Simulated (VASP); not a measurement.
OSZICAR of a VASP run on VN (rock salt):

**OSZICAR**
```
       N       E                     dE             d eps       ncg     rms          rms(c)
DAV:   1     0.148966091980E+03    0.14897E+03   -0.10180E+04  3120   0.157E+03
DAV:   2    -0.168587334156E+02   -0.16582E+03   -0.15996E+03  3390   0.424E+02
DAV:   3    -0.245473539603E+02   -0.76886E+01   -0.75622E+01  3411   0.938E+01
DAV:   4    -0.246592846319E+02   -0.11193E+00   -0.11178E+00  3600   0.110E+01
DAV:   5    -0.246606498405E+02   -0.13652E-02   -0.13652E-02  3436   0.111E+00    0.296E+01
DAV:   6    -0.204989881601E+02    0.41617E+01   -0.33174E+01  3927   0.732E+01    0.100E+01
DAV:   7    -0.194538731715E+02    0.10451E+01   -0.88104E+00  3626   0.374E+01    0.958E+00
DAV:   8    -0.193199257594E+02    0.13395E+00   -0.83420E-01  3368   0.137E+01    0.130E+00
DAV:   9    -0.193010839469E+02    0.18842E-01   -0.53662E-02  3386   0.342E+00    0.364E-01
DAV:  10    -0.192999459468E+02    0.11380E-02   -0.51841E-03  3532   0.946E-01    0.323E-01
DAV:  11    -0.192996542396E+02    0.29171E-03   -0.20433E-03  3175   0.611E-01    0.139E-01
DAV:  12    -0.192996268831E+02    0.27357E-04   -0.35606E-04  3155   0.267E-01    0.413E-02
DAV:  13    -0.192996209230E+02    0.59601E-05   -0.21267E-05  3130   0.698E-02    0.862E-03
DAV:  14    -0.192996207623E+02    0.16063E-06   -0.94843E-07  3387   0.122E-02    0.179E-03
DAV:  15    -0.192996207641E+02   -0.17731E-08   -0.86221E-08  1585   0.472E-03
   1 F= -.19963526E+02 E0= -.19963096E+02  d E =-.128901E-02
```

### Question
Which electronic solver shows in the log?

### Answer
It is blocked Davidson (ALGO = Normal, or the opening steps of other solvers). The INCAR had ALGO = Normal.

### Question
How was spin treated?

### Answer
Without spin polarisation: there is no mag entry.

### Question
Can the final energy be trusted as converged?

### Answer
The run converged. It stopped with EDIFF = 1E-7, NELM = 100 (PBE GGA with D3 dispersion (zero damping), plane waves, VASP's PBE PAW potentials (set 64)).

The compound is VN in the rock salt structure, which distorts at low temperature. This cell is one point of a volume scan, at 1.03 of the reference volume. The run is not spin-polarised, so no magnetic state was tried. VASP warned that the highest band is occupied, so more bands are needed.
